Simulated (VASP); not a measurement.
A periodic (001) film of Si (diamond) (bulk, without vacuum) strained along one in-plane face diagonal of the cubic cell, with the other face diagonal held at its unstrained length, normal axis and ions relaxed with LDA. The unstrained length (3.829 Å in the film cell) comes from a bulk relaxation on a coarse 5×5×4 mesh, which left the cell slightly tetragonal (c = 5.377 Å, a little short of √2 a), so the zero of strain is slightly off and the small difference between the gaps at -1 and +1 % is partly due to this. Gaps from LDA in VASP (PAW), over mesh and path in the film cell's folded zone.

```json
[
 {"strain (%)": "-1", "gap (eV)": "0.361"},
 {"strain (%)": "+1", "gap (eV)": "0.293"}
]
```

Problem. Take the line through the two rows and predict the gap at -2 %.

Solution. The slope is -0.034 eV per cent, which gives 0.327 + (-0.034)(-2) = 0.39 eV. The run gave 0.25 eV, -0.15 eV from the line, so the dependence isn't linear over this range. Strain of either sign splits the degenerate valence top and the conduction valleys of Si, so the gap falls on both sides of zero strain, and a line drawn across zero misses this.

Runs of the series that failed, ran out of time, didn't relax or are held back are left out.

The compound is Si in the diamond structure.
